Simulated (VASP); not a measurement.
# Nb(111), as cut: electronic structure, part 2 of 2

Aim: model Nb(111) by a slab and find how far its highest filled level lies below the vacuum.

VASP 6.6.1; PBE; plane waves and PAW (Nb_pv).

So far: The starting structure; Potential and states of the slab.

**2. Potential and states of the slab (continued)**

Zero at the Fermi level. The planar average of the electrostatic potential by height:

```
height (Å)  planar average of the electrostatic potential (eV)
         0                                                3.42
         1                                                3.42
         2                                                3.42
         3                                                3.42
         4                                                3.42
         5                                                3.41
         6                                                3.39
         7                                                3.15
         8                                                1.11
         9                                               -3.45
        10                                               -5.03
        11                                               -5.09
        12                                               -5.02
        13                                               -5.04
        14                                               -5.03
        15                                               -4.98
        16                                               -5.03
        17                                               -4.93
        18                                               -4.84
        19                                               -1.22
        20                                                2.58
        21                                                3.32
        22                                                3.41
        23                                                3.42
        24                                                3.42
        25                                                3.42
        26                                                3.42
        27                                                3.42
```

Density of states in the PAW spheres, an atom over height of the layer and energy from the Fermi level.

Values in states/eV, 22 rows by 11 columns, each cell a mean:
```
1.38 0.65 0.60 0.55 0.53 0.76 0.53 0.55 0.60 0.65 1.38
1.82 1.13 0.82 1.04 1.00 1.05 1.00 1.04 0.82 1.13 1.82
2.01 1.43 1.13 1.34 1.29 1.14 1.29 1.34 1.13 1.43 2.01
1.54 1.46 1.12 0.98 1.10 1.07 1.10 0.98 1.12 1.46 1.54
1.05 1.39 1.16 1.00 1.37 1.44 1.37 1.00 1.16 1.39 1.05
1.14 1.36 1.33 1.26 1.28 1.35 1.28 1.26 1.33 1.36 1.14
0.76 0.88 0.95 0.88 0.69 0.78 0.69 0.88 0.95 0.88 0.76
0.63 0.89 1.07 1.03 0.86 0.79 0.86 1.03 1.07 0.89 0.63
0.46 0.76 1.04 1.08 0.94 0.92 0.94 1.08 1.04 0.76 0.46
0.28 0.48 0.70 0.85 0.91 0.94 0.91 0.85 0.70 0.48 0.28
0.16 0.28 0.41 0.53 0.59 0.61 0.59 0.53 0.41 0.28 0.16
0.06 0.10 0.15 0.17 0.17 0.16 0.17 0.17 0.15 0.10 0.06
0.04 0.07 0.10 0.10 0.09 0.08 0.09 0.10 0.10 0.07 0.04
0.02 0.04 0.06 0.07 0.07 0.07 0.07 0.07 0.06 0.04 0.02
0.01 0.02 0.03 0.05 0.05 0.06 0.05 0.05 0.03 0.02 0.01
0.01 0.01 0.02 0.03 0.04 0.04 0.04 0.03 0.02 0.01 0.01
0.00 0.00 0.00 0.01 0.01 0.01 0.01 0.01 0.00 0.00 0.00
0.00 0.00 0.00 0.00 0.00 0.00 0.00 0.00 0.00 0.00 0.00
0.00 0.00 0.00 0.00 0.00 0.00 0.00 0.00 0.00 0.00 0.00
0.00 0.00 0.00 0.00 0.00 0.00 0.00 0.00 0.00 0.00 0.00
0.00 0.00 0.00 0.00 0.00 0.00 0.00 0.00 0.00 0.00 0.00
0.00 0.00 0.00 0.00 0.00 0.00 0.00 0.00 0.00 0.00 0.00
```
Columns: height of the layer (Å) from 9 to 18.5 (not evenly spaced); rows upwards: energy from the Fermi level (eV) from -7.9 to 0.5.

Force by atom:

| atom | x (eV/Å) | y (eV/Å) | z (eV/Å) | size |
| --- | --- | --- | --- | --- |
| Nb1 | 0.00 | 0.00 | 1.52 | 1.52 |
| Nb2 | 0.00 | 0.00 | 0.05 | 0.05 |
| Nb3 | 0.00 | 0.00 | -1.15 | 1.15 |
| Nb4 | 0.00 | 0.00 | -0.55 | 0.55 |
| Nb5 | 0.00 | 0.00 | -0.45 | 0.45 |
| Nb6 | 0.00 | 0.00 | 0.00 | 0.00 |
| Nb7 | 0.00 | 0.00 | 0.45 | 0.45 |
| Nb8 | 0.00 | 0.00 | 0.55 | 0.55 |
| Nb9 | 0.00 | 0.00 | 1.15 | 1.15 |
| Nb10 | 0.00 | 0.00 | -0.05 | 0.05 |
| Nb11 | 0.00 | 0.00 | -1.52 | 1.52 |

Valence density in the ca plane at fractional y = 0.000, with atoms of Nb within 0.2 Å of it. It is the smooth field of the valence electrons, not physical close to the nuclei.

Ten even steps from '0' (0.0 e/Å³) to '9' (4.5 e/Å³), each cell a mean:
```
00000378620014786200148852001588510000000000
00000134310001342100013421000244200000000000
00000001000000010000001100000010000000000000
00000000000000000000000000000000000000000000
00000000000000000000000000000000000000000000
00000000000000000000000000000000000000000000
00000000000000000000000000000000000000000000
00000000000000000000000000000000000000000000
00000000000000000000000000000000000000000000
00000012100001121000012210000122100000000000
00000256420013564100136641001366410000000000
00001489730015897200159962002599610000000000
```
Columns run along c (16.0 Å, from fractional 0.27 to 0.85 of the cell), rows up along a (4.7 Å). Atoms in or near the plane, at fractional coordinates: Nb at (0.36, 0.00), Nb at (0.47, 0.00), Nb at (0.57, 0.00), Nb at (0.67, 0.00).

Electrostatic potential energy in the ca plane at fractional y = 0.000, with atoms of Nb within 0.2 Å of it. With pseudopotentials it is smooth inside the atoms' cores, unlike the true potential.

Ten even steps from '0' (-21 eV) to '9' (3 eV), each cell a mean:
```
99985200036742001367410013674100136899999999
99986422347864223578632235886322357899999999
99998755678987556789865568998655678999999999
99998888888988888899888888998888899999999999
99988899888888998888889988888899999999999999
99888889887778898777788887777899999999999999
99888889887778898877789988777899999999999999
99988889888888888888888888888889999999999999
99998877789988777899887778998877789999999999
99997543468875334688753346887433468899999999
99985310136853101477520024774200246899999999
99984200025741000366410003663000036899999999
```
Columns run along c (16.0 Å, from fractional 0.27 to 0.85 of the cell; values clipped at the 3rd and 97th percentile), rows up along a (4.7 Å). Atoms in or near the plane, at fractional coordinates: Nb at (0.36, 0.00), Nb at (0.47, 0.00), Nb at (0.57, 0.00), Nb at (0.67, 0.00).

ELF in the ca plane at fractional y = 0.000, with atoms of Nb within 0.2 Å of it. It is the smooth field of the valence electrons, not physical close to the nuclei.

Values, 7 rows by 16 columns, each cell a mean:
```
0.29 0.25 0.25 0.32 0.32 0.23 0.31 0.31 0.23 0.33 0.32 0.26 0.18 0.04 0.02 0.00
0.28 0.32 0.31 0.34 0.37 0.30 0.36 0.35 0.30 0.38 0.37 0.28 0.10 0.04 0.01 0.00
0.13 0.25 0.41 0.35 0.35 0.41 0.36 0.36 0.40 0.34 0.35 0.35 0.23 0.06 0.01 0.08
0.09 0.17 0.36 0.29 0.29 0.37 0.29 0.28 0.35 0.28 0.26 0.34 0.28 0.08 0.03 0.00
0.18 0.31 0.38 0.38 0.39 0.38 0.40 0.40 0.37 0.39 0.40 0.31 0.18 0.05 0.01 0.00
0.31 0.28 0.33 0.32 0.33 0.33 0.32 0.31 0.32 0.35 0.35 0.33 0.11 0.04 0.02 0.01
0.28 0.26 0.16 0.31 0.34 0.12 0.32 0.32 0.12 0.34 0.30 0.17 0.22 0.04 0.01 0.01
```
Columns run along c (16.0 Å, from fractional 0.27 to 0.85 of the cell), rows up along a (4.7 Å). Atoms in or near the plane, at fractional coordinates: Nb at (0.36, 0.00), Nb at (0.47, 0.00), Nb at (0.57, 0.00), Nb at (0.67, 0.00).

Only the dipole across the slab is computed (IDIPOL = 3); zeros along the plane are no results.

The density of states holds every band computed, so its fall toward the upper end of the range is no gap.

The map of layer states is cut here 0.5 eV above the Fermi level, so it leaves out the states above that.

The vacuum level lies 3.42 eV above the Fermi level at the upper face; both faces agree, as the slab has next to no dipole.

The program found no field-free point at its default tolerance, but its printed level agrees with the flat part of the planar average.

On this mesh the fine structure of the density of states is sampling noise, and high empty states may be cut by the number of bands.

**3. Putting the energies together**

This step: slab, PBE; plane waves and PAW (VASP 6.6.1).

Derived from the runs above.

**4. Outcome**

| Quantity | Value |
| --- | --- |
| work function of the slab | 3.42 eV |

**Reading.** The work function is 3.42 eV at both faces. No atom was relaxed. The cell in the plane was kept as given and was not relaxed here.

Measured cost of a run of the study that this comes from (VASP, SCF, bands and DOS, PBE, Nb, 11 atoms, k-mesh 12×12×1, cutoff 300 eV): 7.7 min on 4 MPI ranks of AMD EPYC 7R43 (Zen 3), shared host.

[Lines on the potential files, build, host, timing and source positions are cut from VASP's logs without a mark.]

[Logs are printed without paths, hosts, clocks, repeated set-up lines and the standing remarks that a program may print on its own settings, such as how far it seeks lower states.]

[Hosts, paths, dates, database ids (printed as entryN), source tags and the programs' standing remarks are cut or masked in the printed files.]

[In band tables of VASP the shares of atoms and orbitals are scaled to a sum of 1 inside the atoms' spheres.]

[Runs that stopped without an error message from VASP are left out.]
